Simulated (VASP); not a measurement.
Method: PBEsol GGA, VASP's PBE PAW potentials (set 64) (plane waves; VASP).

A VASP calculation is set up with these files.

INCAR:
```
# general
SYSTEM =V3Ge
PREC   =Accurate
ENCUT  =400   # plane-wave cut-off (eV)
LREAL  =.FALSE.   # projection in real space or not
LASPH  =.TRUE.

# electronic loop
EDIFF  =1E-6   # SCF stop (eV)
NELM   =100
ALGO   =Normal   # blocked Davidson
LMAXMIX=4

# smearing
ISMEAR =1
SIGMA  =0.1

# functional
GGA    =PS   # PBEsol

# spin
ISPIN  =2
MAGMOM =2*0.0 6*2.0

# ions
IBRION =2
NSW    =60   # most ionic steps
ISIF   =3   # ions, shape and volume
EDIFFG =-0.02   # ionic stop

# output
LWAVE  =.FALSE.
LCHARG =.FALSE.
LORBIT =10
```

File KPOINTS:
```
Regular mesh
0
G
6 6 6
```

POSCAR:
```
V3Ge
1
    4.6998199561     0.0000000000     0.0000000000
   -0.0000000000     4.6998199561    -0.0000000000
   -0.0000000000     0.0000000000     4.6998199561
Ge V
2 6
Direct
  0.0000000000   0.0000000000   0.0000000000
  0.5000000000   0.5000000000   0.5000000000
  0.2500000000   0.0000000000   0.5000000000
  0.5000000000   0.7500000000   0.0000000000
  0.7500000000   0.0000000000   0.5000000000
  0.5000000000   0.2500000000   0.0000000000
  0.0000000000   0.5000000000   0.7500000000
  0.0000000000   0.5000000000   0.2500000000
```

POTCAR, in this order: Ge_d V_sv (PBE.64 set). Program: vasp_std.

What VASP printed:

OSZICAR:
```
       N       E                     dE             d eps       ncg     rms          rms(c)
DAV:   1     0.146699337602E+04    0.14670E+04   -0.48739E+04  7618   0.282E+03
DAV:   2     0.112236873564E+03   -0.13548E+04   -0.13077E+04  5520   0.763E+02
DAV:   3    -0.642483709400E+02   -0.17649E+03   -0.16693E+03  5871   0.221E+02
DAV:   4    -0.764616020917E+02   -0.12213E+02   -0.11838E+02  6853   0.606E+01
DAV:   5    -0.768110800022E+02   -0.34948E+00   -0.34824E+00  6872   0.116E+01    0.557E+01
DAV:   6    -0.704297760946E+02    0.63813E+01   -0.59350E+01  6262   0.374E+01    0.100E+01
DAV:   7    -0.708061771249E+02   -0.37640E+00   -0.34700E+00  6507   0.111E+01    0.911E+00
DAV:   8    -0.707960682490E+02    0.10109E-01   -0.19924E-01  6943   0.220E+00    0.389E+00
DAV:   9    -0.707580148788E+02    0.38053E-01   -0.83061E-02  6901   0.134E+00    0.851E-01
DAV:  10    -0.707575139424E+02    0.50094E-03   -0.10990E-02  7058   0.751E-01    0.236E-01
DAV:  11    -0.707575137037E+02    0.23869E-06   -0.13083E-03  7397   0.292E-01    0.111E-01
DAV:  12    -0.707575774392E+02   -0.63735E-04   -0.85247E-05  6689   0.565E-02    0.445E-02
DAV:  13    -0.707575938971E+02   -0.16458E-04   -0.28022E-05  6978   0.338E-02    0.292E-02
DAV:  14    -0.707575999772E+02   -0.60802E-05   -0.47223E-06  4884   0.106E-02    0.157E-02
DAV:  15    -0.707576055378E+02   -0.55605E-05   -0.29203E-06  4345   0.724E-03    0.111E-02
DAV:  16    -0.707576105097E+02   -0.49719E-05   -0.42924E-06  5071   0.858E-03    0.751E-03
DAV:  17    -0.707576127704E+02   -0.22607E-05   -0.21975E-06  4074   0.642E-03    0.500E-03
DAV:  18    -0.707576143871E+02   -0.16166E-05   -0.46970E-06  5070   0.852E-03    0.257E-03
DAV:  19    -0.707576147014E+02   -0.31434E-06   -0.35335E-07  3015   0.431E-03
   1 F= -.70757615E+02 E0= -.70756912E+02  d E =-.707576E+02  mag=     0.6205
       N       E                     dE             d eps       ncg     rms          rms(c)
DAV:   1    -0.707918356474E+02   -0.34221E-01   -0.72211E-01  6477   0.648E+00    0.196E+00
DAV:   2    -0.707602204631E+02    0.31615E-01   -0.18986E-01  5634   0.242E+00    0.468E-01
DAV:   3    -0.707582484739E+02    0.19720E-02   -0.51556E-03  6079   0.464E-01    0.219E-01
DAV:   4    -0.707574497636E+02    0.79871E-03   -0.26942E-03  7267   0.263E-01    0.696E-02
DAV:   5    -0.707574084006E+02    0.41363E-04   -0.20176E-04  6948   0.872E-02    0.517E-02
DAV:   6    -0.707573928529E+02    0.15548E-04   -0.12440E-04  6294   0.733E-02    0.193E-02
DAV:   7    -0.707573922765E+02    0.57633E-06   -0.10777E-05  5894   0.213E-02    0.863E-03
DAV:   8    -0.707573921375E+02    0.13904E-06   -0.14942E-06  3597   0.100E-02
   2 F= -.70757392E+02 E0= -.70756617E+02  d E =0.222564E-03  mag=     0.6166
       N       E                     dE             d eps       ncg     rms          rms(c)
DAV:   1    -0.707693907668E+02   -0.11998E-01   -0.24161E-01  6525   0.376E+00    0.113E+00
DAV:   2    -0.707588385600E+02    0.10552E-01   -0.65331E-02  5648   0.141E+00    0.271E-01
DAV:   3    -0.707581492016E+02    0.68936E-03   -0.18572E-03  6016   0.277E-01    0.124E-01
DAV:   4    -0.707578801441E+02    0.26906E-03   -0.93426E-04  7321   0.152E-01    0.389E-02
DAV:   5    -0.707578627015E+02    0.17443E-04   -0.75016E-05  6681   0.530E-02    0.292E-02
DAV:   6    -0.707578543326E+02    0.83689E-05   -0.39000E-05  6110   0.409E-02    0.114E-02
DAV:   7    -0.707578541322E+02    0.20045E-06   -0.29991E-06  4498   0.112E-02
   3 F= -.70757854E+02 E0= -.70757158E+02  d E =-.239431E-03  mag=     0.6299
```

OUTCAR:
```
------------------------ aborting loop because EDIFF is reached ----------------------------------------
  FORCE on cell =-STRESS in cart. coord.  units (eV):
  Direction    XX          YY          ZZ          XY          YZ          ZX
  --------------------------------------------------------------------------------------
  Total        0.0695805      0.0695805      0.0695805     -0.0000000      0.0000000      0.0000000
  in kB        1.0759343      1.0759343      1.0759343     -0.0000000      0.0000000      0.0000000
  external PRESSURE =       1.0759343 kB  Pullay stress =       0.0000000 kB
  volume of cell :      103.61
      direct lattice vectors                 reciprocal lattice vectors
     4.696821312  0.000000000  0.000000000     0.212909952 -0.000000000  0.000000000
     0.000000000  4.696821312 -0.000000000     0.000000000  0.212909952  0.000000000
    -0.000000000 -0.000000000  4.696821312     0.000000000  0.000000000  0.212909952
 POSITION                                       TOTAL-FORCE (eV/Angst)
 -----------------------------------------------------------------------------------
      0.00000      0.00000      0.00000        -0.000000     -0.000000     -0.000000
      2.34841      2.34841      2.34841        -0.000000     -0.000000     -0.000000
      1.17421     -0.00000      2.34841        -0.000000      0.000000      0.000000
      2.34841      3.52262     -0.00000         0.000000     -0.000000     -0.000000
      3.52262     -0.00000      2.34841         0.000000     -0.000000     -0.000000
      2.34841      1.17421     -0.00000        -0.000000      0.000000      0.000000
      0.00000      2.34841      3.52262         0.000000     -0.000000     -0.000000
      0.00000      2.34841      1.17421         0.000000      0.000000      0.000000
 -----------------------------------------------------------------------------------
    total drift:                                0.000000     -0.000000      0.000000
  FREE ENERGIE OF THE ION-ELECTRON SYSTEM (eV)
  ---------------------------------------------------
  free  energy   TOTEN  =       -70.7578541322 eV

  energy  without entropy=      -70.7557644991  energy(sigma->0) =      -70.75715759

 total charge

# of ion       s       p       d       tot
------------------------------------------
    1        1.084   1.454  10.095  12.633
    2        1.084   1.454  10.095  12.633
    3        2.300   6.240   3.185  11.725
    4        2.300   6.240   3.185  11.725
    5        2.300   6.240   3.185  11.725
    6        2.300   6.240   3.185  11.725
    7        2.300   6.240   3.185  11.725
    8        2.300   6.240   3.185  11.725
--------------------------------------------------
tot         15.966  40.346  39.302  95.614

 magnetization (x)

# of ion       s       p       d       tot
------------------------------------------
    1       -0.001  -0.003   0.003  -0.001
    2       -0.001  -0.003   0.003  -0.001
    3        0.001   0.006   0.082   0.089
    4        0.001   0.006   0.082   0.089
    5        0.001   0.006   0.082   0.089
    6        0.001   0.006   0.082   0.089
    7        0.001   0.006   0.082   0.089
    8        0.001   0.006   0.082   0.089
--------------------------------------------------
tot          0.003   0.031   0.497   0.531

 reached required accuracy - stopping structural energy minimisation
```
(Selected blocks of OUTCAR.)

### CONTCAR
```
V3Ge
   1.00000000000000
     4.6968213122165743    0.0000000000000000    0.0000000000000000
     0.0000000000000000    4.6968213122165743   -0.0000000000000000
    -0.0000000000000000   -0.0000000000000000    4.6968213122165743
  Ge              V
     2     6
Direct
     0.0000000000000000    0.0000000000000000    0.0000000000000000
     0.5000000000000000    0.5000000000000000    0.5000000000000000
     0.2500000000000000    0.0000000000000000    0.5000000000000000
     0.5000000000000000    0.7500000000000000    0.0000000000000000
     0.7500000000000000    0.0000000000000000    0.5000000000000000
     0.5000000000000000    0.2500000000000000    0.0000000000000000
     0.0000000000000000    0.5000000000000000    0.7500000000000000
     0.0000000000000000    0.5000000000000000    0.2500000000000000
```

The structure comes from a measured V3Ge entry (Pm-3n) of the Crystallography Open Database, whose conditions weren't checked. This run relaxes it. Symmetry was kept, so distortions that lower it aren't found. The small ferromagnetic moment (0.63 μB per cell) shouldn't be taken as a property of V3Ge, which is a superconductor without magnetic order: such a weak moment hangs on the k-mesh and smearing, and neither a denser mesh than 6×6×6 nor a non-magnetic run is compared here. The start is the result of an earlier pass.
